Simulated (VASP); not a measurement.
NbAgO3 in VASP 6.6.1, single-point calculation

INCAR

```
LWAVE = .FALSE.
ENCUT = 520
NSW = 0
GGA = PE
ISIF = 2
SIGMA = 0.02
LASPH = .FALSE.
NBANDS = 29
NELM = 120
EDIFF = 1E-7
IBRION = -1
PREC = Accurate
LREAL = .FALSE.
ISMEAR = -1
LCHARG = .FALSE.
```

KPOINTS

```
KPOINTS created by Atomic Simulation Environment
0
Gamma
9 9 9
0 0 0
```

POSCAR

```
Ag Nb O
 1.0000000000000000
     3.9614587813000002    0.0099036470000000    0.0000000000000000
     0.0099036470000000    3.9614587813000002    0.0000000000000000
     0.0000000000000000    0.0000000000000000    3.9614587813000002
 Ag  Nb  O
   1   1   3
Cartesian
  0.0000000000000000  0.0000000000000000  0.0000000000000000
  1.9856812141500000  1.9856812141500000  1.9807293906500001
  1.9856812141500000  1.9856812141500000  0.0000000000000000
  1.9807293906500001  0.0049518235000000  1.9807293906500001
  0.0049518235000000  1.9807293906500001  1.9807293906500001
```

The recommended PBE PAW datasets give the neutral cell 42 valence electrons.

Command

```
mpirun -np 1 vasp_std
```

OSZICAR

```
N       E                     dE             d eps       ncg     rms          rms(c)
DAV:   1     0.397914589340E+03    0.39791E+03   -0.23218E+04  7306   0.146E+03
DAV:   2    -0.151595922653E+02   -0.41307E+03   -0.39783E+03  8725   0.463E+02
DAV:   3    -0.448271579517E+02   -0.29668E+02   -0.29265E+02 10992   0.114E+02
DAV:   4    -0.459835920431E+02   -0.11564E+01   -0.11535E+01 10904   0.194E+01
DAV:   5    -0.460174491888E+02   -0.33857E-01   -0.33850E-01 10523   0.240E+00    0.194E+01
DAV:   6    -0.373836484698E+02    0.86338E+01   -0.35283E+01 10624   0.466E+01    0.793E+00
DAV:   7    -0.370646978291E+02    0.31895E+00   -0.32833E+00 10471   0.142E+01    0.438E+00
DAV:   8    -0.370428288102E+02    0.21869E-01   -0.50108E-01 11388   0.651E+00    0.124E+00
DAV:   9    -0.370246524091E+02    0.18176E-01   -0.56021E-02 10437   0.207E+00    0.568E-01
DAV:  10    -0.370224824295E+02    0.21700E-02   -0.20212E-02 10671   0.116E+00    0.120E-01
DAV:  11    -0.370223412424E+02    0.14119E-03   -0.14192E-03 10184   0.322E-01    0.466E-02
DAV:  12    -0.370223382894E+02    0.29530E-05   -0.23765E-04 10418   0.141E-01    0.253E-02
DAV:  13    -0.370223504607E+02   -0.12171E-04   -0.25691E-05  9310   0.465E-02    0.800E-03
DAV:  14    -0.370223510587E+02   -0.59799E-06   -0.22728E-06 11400   0.137E-02    0.378E-03
DAV:  15    -0.370223506574E+02    0.40129E-06   -0.95666E-07 10090   0.820E-03    0.966E-04
DAV:  16    -0.370223507020E+02   -0.44544E-07   -0.42990E-08  5158   0.225E-03
   1 F= -.37022351E+02 E0= -.37022351E+02  d E =-.396184E-13
```

From OUTCAR

```
k-points           NKPTS =    125   k-points in BZ     NKDIM =    125   number of bands    NBANDS=     29

   NELECT =      42.0000    total number of electrons

   dimension x,y,z NGX =    30 NGY =   30 NGZ =   30
   dimension x,y,z NGXF=    60 NGYF=   60 NGZF=   60

  energy-cutoff  :      520.00
  volume of cell :       62.17
      direct lattice vectors                 reciprocal lattice vectors
     3.961458781  0.009903647  0.000000000     0.252433839 -0.000631085  0.000000000
     0.009903647  3.961458781  0.000000000    -0.000631085  0.252433839  0.000000000
     0.000000000  0.000000000  3.961458781     0.000000000  0.000000000  0.252432262

 k-points in reciprocal lattice and weights: KPOINTS created by Atomic Simulation Env
   0.00000000  0.00000000  0.00000000       0.001
   0.11111111  0.00000000  0.00000000       0.005
   0.22222222  0.00000000  0.00000000       0.005
   0.33333333  0.00000000  0.00000000       0.005
   0.44444444  0.00000000  0.00000000       0.005
   0.11111111  0.11111111  0.00000000       0.003
   0.22222222  0.11111111  0.00000000       0.005
   0.33333333  0.11111111  0.00000000       0.005
   ...

 E-fermi :   5.7640

 k-point     1 :       0.0000    0.0000    0.0000
  band No.  band energies     occupation
      1     -49.9074      2.00000
      2     -25.9862      2.00000
      3     -25.9849      2.00000
      4     -25.9835      2.00000
      5     -12.4841      2.00000
      6     -11.9283      2.00000
      7     -11.9281      2.00000
      8       2.3183      2.00000
      9       2.3203      2.00000
     10       2.3223      2.00000
     11       3.5465      2.00000
     12       3.5467      2.00000
     13       3.6235      2.00000
     14       3.6305      2.00000
     15       3.6369      2.00000
     16       3.8082      2.00000
     17       3.8187      2.00000
     18       3.8282      2.00000
     19       4.1399      2.00000
     20       4.1462      2.00000
     21       4.1537      2.00000
     22       6.8572      0.00000
     23       6.8581      0.00000
     24       6.8649      0.00000
     25       7.0557      0.00000
     26      10.5978      0.00000
     27      10.5979      0.00000
     28      17.4402      0.00000
     29      17.4455      0.00000

 k-point     2 :       0.1111    0.0000    0.0000
  band No.  band energies     occupation
      1     -49.9071      2.00000
      2     -26.0035      2.00000
      3     -25.9843      2.00000
      4     -25.9842      2.00000
      5     -12.4318      2.00000
      6     -11.9247      2.00000
      7     -11.8494      2.00000
      8       2.0805      2.00000
      9       2.2687      2.00000
     10       2.2687      2.00000
     11       3.1971      2.00000
     12       3.2471      2.00000
     13       3.2475      2.00000
     14       3.5818      2.00000
     15       3.6299      2.00000
     16       3.6441      2.00000
     17       4.0339      2.00000
     18       4.0342      2.00000
     19       4.1618      2.00000
     20       4.1880      2.00000
     21       4.1884      2.00000
     22       6.8429      0.00000
     23       7.1905      0.00000
     24       7.1952      0.00000
     25       7.3712      0.00000
     26      10.6000      0.00000
     27      11.1409      0.00000
     28      16.2463      0.00000
     29      17.3763      0.00000

 ...

  Total        1.6843160      1.6843160      1.6847465     -0.1084455      0.0000000      0.0000000
  in kB       43.4081659     43.4081659     43.4192622     -2.7948554      0.0000000      0.0000000
  external PRESSURE =      43.4118647 kB  Pullay stress =       0.0000000 kB

 POSITION                                       TOTAL-FORCE (eV/Angst)
 -----------------------------------------------------------------------------------
      0.00000      0.00000      0.00000         0.000000      0.000000      0.000000
      1.98568      1.98568      1.98073         0.000000      0.000000      0.000000
      1.98568      1.98568      0.00000        -0.000000      0.000000      0.000000
      1.98073      0.00495      1.98073         0.000000      0.000000      0.000000
      0.00495      1.98073      1.98073        -0.000000      0.000000      0.000000
 -----------------------------------------------------------------------------------
    total drift:                                0.000000      0.000000     -0.000000

  FREE ENERGIE OF THE ION-ELECTRON SYSTEM (eV)
  ---------------------------------------------------
  free  energy   TOTEN  =       -37.0223507020 eV

  energy  without entropy=      -37.0223507020  energy(sigma->0) =      -37.02235070
```

It converged. Results: gap between bands v and c on the k mesh 1.48 eV; least direct gap on the k mesh 1.64 eV; pressure 4.3 GPa. Band v is the last that the valence electrons fill when counted band by band, and c is the next.

On sound settings PBE gives a gap of 1.43 eV on its mesh and a pressure of 4.3 GPa for the intended cell.
